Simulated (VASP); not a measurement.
# CuWO3 (P4mm) in VASP: single point with r2SCAN

Aim: the single point of CuWO3 with r2SCAN.

Program: VASP 6.6.1. These are calculated values, not measurements. Logs are shortened: lines on timing, memory, paths and dates and some standing lists are left out, and cuts for length are marked.

## (1) The cell of the first run

Symmetry: P4mm, No. 99, tetragonal system. The conventional cell has a = 3.455 Å, b = 3.455 Å, c = 4.264 Å, α = 90.00°, β = 90.00°, γ = 90.00°. W (site symmetry 4mm) has 8 O at 2.17 to 2.60 Å within 2.9 Å. Cu (site symmetry 4mm) has 5 O at 1.52 to 1.81 Å within 2.0 Å. O (site symmetry 4mm) has 1 Cu at 1.52 Å within 2.0 Å. O (site symmetry 2mm) has 2 Cu at 1.81 Å and 2 W at 2.17 Å and 4 O at 2.44 Å within 2.5 Å.

## (2) Single point, r2SCAN

POSCAR reads:

```
CuWO3
1.0
    3.4550536100      0.0000000000      0.0000000000
    0.0000000000      3.4550536100      0.0000000000
    0.0000000000      0.0000000000      4.2636205000
W Cu O
1 1 3
Direct
    0.0000000000      0.0000000000      0.0000000000
    0.5000000000      0.5000000000      0.5674000000
    0.5000000000      0.5000000000      0.2102000000
    0.5000000000      0.0000000000      0.6915000000
    0.0000000000      0.5000000000      0.6915000000
```

INCAR.step1 reads:

```
  ALGO = Normal
  EDIFF = 1E-5
  ENCUT = 660
  GGA = PE
  GGA_COMPAT = False
  ISMEAR = 1
  LASPH = True
  LCHARG = False
  LREAL = False
  LWAVE = True
  NBANDS = 30
  NELM = 120
  PREC = Accurate
  SIGMA = 0.1178
```

INCAR.step2 reads:

```
  ALGO = Normal
  EDIFF = 1E-6
  ENCUT = 660
  GGA_COMPAT = False
  ISIF = 2
  ISMEAR = 1
  ISTART = 1
  LASPH = True
  LCHARG = True
  LELF = True
  LMIXTAU = True
  LREAL = False
  LVHAR = True
  LWAVE = False
  METAGGA = R2SCAN
  NBANDS = 30
  NELM = 120
  PREC = Accurate
  SIGMA = 0.1178
```

KPOINTS reads:

```
k-points
0
Gamma
  7 7 6
```

Potentials or basis: VASP PAW PBE potentials, release 64 (W_sv, Cu, O).

Started as:

```bash
$ cat potpaw_PBE.64/W_sv/POTCAR potpaw_PBE.64/Cu/POTCAR potpaw_PBE.64/O/POTCAR > POTCAR
$ cp INCAR.step1 INCAR
$ mpirun -np 1 vasp_std > vasp.out
$ cp INCAR.step2 INCAR
$ mpirun -np 1 vasp_std > vasp.out
```

OUTCAR:

```text
EDIFF = 1E-6
   ENCUT = 660
   ISIF = 2
   ISMEAR = 1
   ISTART = 1
   LASPH = True
   LREAL = False
   METAGGA = R2SCAN
   NELM = 120
   PREC = Accurate

 ion  position               nearest neighbor table
   1  0.000  0.000  0.000-   4 2.17   5 2.17   5 2.17   4 2.17   3 2.60   3 2.60   3 2.60   3 2.60
                             2 3.06   2 3.06   2 3.06   2 3.06
   2  0.500  0.500  0.567-   3 1.52   4 1.81   5 1.81   4 1.81   5 1.81   1 3.06   1 3.06   1 3.06
                             1 3.06
   3  0.500  0.500  0.210-   2 1.52   1 2.60   1 2.60   1 2.60   1 2.60
   4  0.500  0.000  0.691-   2 1.81   2 1.81   1 2.17   1 2.17
   5  0.000  0.500  0.691-   2 1.81   2 1.81   1 2.17   1 2.17

  LATTYP: Found a simple tetragonal cell.
 ALAT       =     3.4550536100
 C/A-ratio  =     1.2340244121

  Lattice vectors:

 A1 = (   3.4550536100,   0.0000000000,   0.0000000000)
 A2 = (   0.0000000000,   3.4550536100,   0.0000000000)
 A3 = (   0.0000000000,   0.0000000000,   4.2636205000)

Analysis of symmetry for initial positions (statically):
=====================================================================
 Subroutine PRICEL returns:
 Original cell was already a primitive cell.

 Routine SETGRP: Setting up the symmetry group for a
 simple tetragonal supercell.

 Subroutine GETGRP returns: Found  8 space group operations
 (whereof  8 operations were pure point group operations)
 out of a pool of 16 trial point group operations.

The static configuration has the point symmetry C_4v.

Analysis of symmetry for dynamics (positions and initial velocities):
=====================================================================
 Subroutine PRICEL returns:
 Original cell was already a primitive cell.

 Routine SETGRP: Setting up the symmetry group for a
 simple tetragonal supercell.

 Subroutine GETGRP returns: Found  8 space group operations
 (whereof  8 operations were pure point group operations)
 out of a pool of 16 trial point group operations.

The dynamic configuration has the point symmetry C_4v.

 Subroutine INISYM returns: Found  8 space group operations
 (whereof  8 operations are pure point group operations),
 and found     1 'primitive' translations

----------------------------------------------------------------------------------------

                                     Primitive cell

  volume of cell :      50.8965

  direct lattice vectors                    reciprocal lattice vectors
     3.455053610  0.000000000  0.000000000     0.289431110  0.000000000  0.000000000
     0.000000000  3.455053610  0.000000000     0.000000000  0.289431110  0.000000000
     0.000000000  0.000000000  4.263620500     0.000000000  0.000000000  0.234542450

  length of vectors
     3.455053610  3.455053610  4.263620500     0.289431110  0.289431110  0.234542450

  position of ions in fractional coordinates (direct lattice)
     0.000000000  0.000000000  0.000000000
     0.500000000  0.500000000  0.567400000
     0.500000000  0.500000000  0.210200000
     0.500000000  0.000000000  0.691500000
     0.000000000  0.500000000  0.691500000

  ion indices of the primitive-cell ions
   primitive index   ion index
                 1           1
                 2           2
                 3           3
                 4           4
                 5           5

----------------------------------------------------------------------------------------

 KPOINTS: k-points

Automatic generation of k-mesh.
 Grid dimensions read from file:
 generate k-points for:    7    7    6

 Generating k-lattice:

  Cartesian coordinates                     Fractional coordinates (reciprocal lattice)
     0.041347301  0.000000000  0.000000000     0.142857143  0.000000000  0.000000000
     0.000000000  0.041347301  0.000000000     0.000000000  0.142857143  0.000000000
     0.000000000  0.000000000  0.039090408     0.000000000  0.000000000  0.166666667

  Length of vectors
     0.041347301  0.041347301  0.039090408

  Shift w.r.t. Gamma in fractional coordinates (k-lattice)
     0.000000000  0.000000000  0.000000000

 Subroutine IBZKPT returns following result:
 ===========================================

 Found     40 irreducible k-points:

 Following reciprocal coordinates:
            Coordinates               Weight
  0.000000  0.000000  0.000000      1.000000
  0.142857  0.000000  0.000000      4.000000
  0.285714  0.000000  0.000000      4.000000
  0.428571  0.000000  0.000000      4.000000
  0.142857  0.142857  0.000000      4.000000
  0.285714  0.142857  0.000000      8.000000
[... 16 lines left out ...]
  0.285714  0.000000  0.333333      8.000000
  0.428571  0.000000  0.333333      8.000000
 [... further k-points ...]
   k-points           NKPTS =     40   k-points in BZ     NKDIM =     40   number of bands    NBANDS=     30
   number of dos      NEDOS =    301   number of ions     NIONS =      5
   total plane-waves  NPLWV =  32400
   dimension x,y,z NGX =    30 NGY =   30 NGZ =   36
   dimension x,y,z NGXF=    60 NGYF=   60 NGZF=   72
   ions per type =               1   1   3
   NGX,Y,Z   is equivalent  to a cutoff of  14.44, 14.44, 14.04 a.u.
   NGXF,Y,Z  is equivalent  to a cutoff of  28.87, 28.87, 28.07 a.u.
 SYSTEM =  unknown system
   PREC   = accura    normal or accurate (medium, high low for compatibility)
   ISTART =      1    job   : 0-new  1-cont  2-samecut
   ICHARG =      0    charge: 1-file 2-atom 10-const
   ISPIN  =      1    spin polarized calculation?
   LNONCOLLINEAR =      F non collinear calculations
   LSORBIT =      F    spin-orbit coupling
   LASPH  =      T    aspherical Exc in radial PAW
   ENCUT  =  660.0 eV  48.51 Ry    6.96 a.u.   7.24  7.24  8.93*2*pi/ulx,y,z
   NELM   =    120;   NELMIN=  2; NELMDL=  0     # of ELM steps
   EDIFF  = 0.1E-05   stopping-criterion for ELM
   LREAL  =      F    real-space projection
   EDIFFG = 0.1E-04   stopping-criterion for IOM
   NSW    =      0    number of steps for IOM
   IBRION =     -1    ionic relax: 0-MD 1-quasi-New 2-CG
   NFREE  =      0    steps in history (QN), initial steepest desc. (CG)
   ISIF   =      2    stress and relaxation
   ISYM   =      2    0-nonsym 1-usesym 2-fastsym
   POTIM  = 0.5000    time-step for ionic-motion
   TEBEG  =    0.0;   TEEND  =   0.0 temperature during run
   PSTRESS=    0.0 pullay stress
   NELECT =      43.0000    total number of electrons
   NUPDOWN=      -1.0000    fix difference up-down
   EMIN   =  10.00;   EMAX   =-10.00  energy-range for DOS
   EFERMI =   0.00;   METHOD = LEGACY
   ISMEAR =     1;   SIGMA  =   0.12  broadening in eV -4-tet -1-fermi 0-gaus
   EFERMI_NEDOS =   21; number of points for ismear=-14 and -15
   IALGO  =     38    algorithm
   IMIX   =      4    mixing-type and parameters
     AMIX     =   0.40;   BMIX     =  1.00
     AMIX_MAG =   1.60;   BMIX_MAG =  1.00
  volume/ion in A,a.u.               =      10.18        68.69
  Fermi-wavevector in a.u.,A,eV,Ry     =   1.547634  2.924604 32.588282  2.395171
  Thomas-Fermi vector in A             =   2.652699
   LORBIT       =      0    0 simple, 1 ext, 2 COOP (PROOUT), +10 PAW based schemes
   METAGGA = R2SCAN    functional components
   LHFCALC =     F    Hartree Fock is set to
   AEXX    =    0.0000 exact exchange contribution
   IVDW    =     0    specifies the selected vdW correction
   LEPSILON=     F    determine dielectric tensor
   LRPA    =     F    only Hartree local field effects (RPA)
 non-spin polarized calculation
 Methfessel and Paxton  Order N= 1 SIGMA  =   0.12
  energy-cutoff  :      660.00
  volume of cell :       50.90
 maximum number of plane-waves:      1984
 NGX is ok and might be reduce to    30
   NGX = 15   NGY = 15   NGZ = 17

 number of electron      43.0000002 magnetization

 Free energy of the ion-electron system (eV)
  ---------------------------------------------------
  ext. energy  EPLUGINS =         0.00000000
  ---------------------------------------------------
  free energy    TOTEN  =       -79.38820748 eV

  energy without entropy =      -79.38885345  energy(sigma->0) =      -79.38842280

 E-fermi :   8.1937     XC(G=0): -13.0887

 val. band max:        8.1869375652   @ k =   0.2857   0.2857   0.3333
 cond. band min:       8.2091129081   @ k =   0.4286   0.4286   0.3333
 fundamental gap:      0.0221753429
 Fermi energy:         8.1936572350

 k-point     1 :       0.0000    0.0000    0.0000
  band No.  band energies     occupation
      1     -69.6398      2.00000
      2     -33.2662      2.00000
      3     -33.2662      2.00000
      4     -32.7494      2.00000
      5     -15.0218      2.00000
      6     -13.0172      2.00000
[... 22 lines left out ...]
     29      20.4506      0.00000
     30      21.3476      0.00000

 k-point     2 :       0.1429    0.0000    0.0000
  band No.  band energies     occupation
      1     -69.6393      2.00000
      2     -33.2865      2.00000
      3     -33.2648      2.00000
      4     -32.7460      2.00000
      5     -14.8897      2.00000
      6     -13.0210      2.00000
[... 22 lines left out ...]
     29      20.2956      0.00000
     30      20.7644      0.00000

 k-point     3 :       0.2857    0.0000    0.0000
  band No.  band energies     occupation
      1     -69.6382      2.00000
      2     -33.3315      2.00000
      3     -33.2617      2.00000
      4     -32.7384      2.00000
      5     -14.5295      2.00000
      6     -13.0768      2.00000
[... 22 lines left out ...]
     29      19.2835      0.00000
     30      20.6236      0.00000

 k-point     4 :       0.4286    0.0000    0.0000
  band No.  band energies     occupation
      1     -69.6373      2.00000
      2     -33.3673      2.00000
      3     -33.2592      2.00000
      4     -32.7324      2.00000
      5     -14.0600      2.00000
      6     -13.4117      2.00000
[... 616 lines left out ...]
     29      18.0417      0.00000
     30      20.0625      0.00000

 k-point    23 :       0.2857    0.0000    0.3333
  band No.  band energies     occupation
      1     -69.6381      2.00000
      2     -33.3308      2.00000
      3     -33.2614      2.00000
      4     -32.7435      2.00000
      5     -14.3303      2.00000
      6     -13.2308      2.00000
[... 22 lines left out ...]
     29      18.5924      0.00000
     30      19.2464      0.00000

 k-point    24 :       0.4286    0.0000    0.3333
  band No.  band energies     occupation
      1     -69.6372      2.00000
      2     -33.3663      2.00000
      3     -33.2589      2.00000
      4     -32.7372      2.00000
      5     -13.9217      2.00000
      6     -13.3898      2.00000
[... 22 lines left out ...]
     29      18.4548      0.00000
     30      19.7230      0.00000

 [... further k-points ...]

------------------------ aborting loop because EDIFF is reached ----------------------------------------

  FORCE on cell =-STRESS in cart. coord.  units (eV):
  Direction    XX          YY          ZZ          XY          YZ          ZX
  --------------------------------------------------------------------------------------
  -------------------------------------------------------------------------------------
  Total        4.0555428      4.0555428     19.4715153      0.0000000      0.0000000      0.0000000
  in kB      127.6648837    127.6648837    612.9459929      0.0000000      0.0000000      0.0000000
  external PRESSURE =     289.4252534 kB  Pullay stress =       0.0000000 kB

 VOLUME and BASIS-vectors are now :
 -----------------------------------------------------------------------------
  energy-cutoff  :      660.00
  volume of cell :       50.90
      direct lattice vectors                 reciprocal lattice vectors
     3.455053610  0.000000000  0.000000000     0.289431110  0.000000000  0.000000000
     0.000000000  3.455053610  0.000000000     0.000000000  0.289431110  0.000000000
     0.000000000  0.000000000  4.263620500     0.000000000  0.000000000  0.234542450

 POSITION                                       TOTAL-FORCE (eV/Angst)
 -----------------------------------------------------------------------------------
      0.00000      0.00000      0.00000         0.000000     -0.000000     -5.284398
      1.72753      1.72753      2.41918         0.000000      0.000000     10.614624
      1.72753      1.72753      0.89621         0.000000      0.000000    -14.569280
      1.72753      0.00000      2.94829         0.000000     -0.000000      4.619527
      0.00000      1.72753      2.94829         0.000000     -0.000000      4.619527
 -----------------------------------------------------------------------------------
    total drift:                                0.000000      0.000000      0.004042

  FREE ENERGIE OF THE ION-ELECTRON SYSTEM (eV)
  ---------------------------------------------------
  free  energy   TOTEN  =       -79.3882074753 eV

  energy  without entropy=      -79.3888534463  energy(sigma->0) =      -79.38842280
```

Wall time 4.6 min (1 thread of Intel Xeon (Emerald Rapids), shared host); peak memory 0.24 GiB.

What came out:

| Item | Value |
| --- | --- |
| Free energy | -79.3882 eV |
| Pressure | 28.9 GPa |
| Largest force | 14.569 eV/Å |
| Band gap on the k mesh | zero (an odd number of electrons rules out a gap without spin polarisation) |

Forces on the atoms (eV/Å):
```
W     0.000   0.000  -5.284
Cu    0.000   0.000  10.615
O     0.000   0.000 -14.569
O     0.000   0.000   4.620
O     0.000   0.000   4.620
```

Caveat: the stress differs along the axes, from 13 to 61 GPa; the PAW data sets were made with another functional, which shifts forces and pressure a little; spin-orbit coupling is left out, which moves the levels of the heavy elements; an odd number of electrons without spin polarisation forces a metal; a magnetic or distorted state may lie lower; semilocal functionals often make such compounds metallic where correlation or magnetic order opens a gap, which also shifts bond lengths. With open d or f shells a metallic result of r2SCAN can be an artefact of self-interaction; +U or a hybrid may open a gap.

The gap in the log of VASP goes by the Fermi energy; the results here count the filled bands.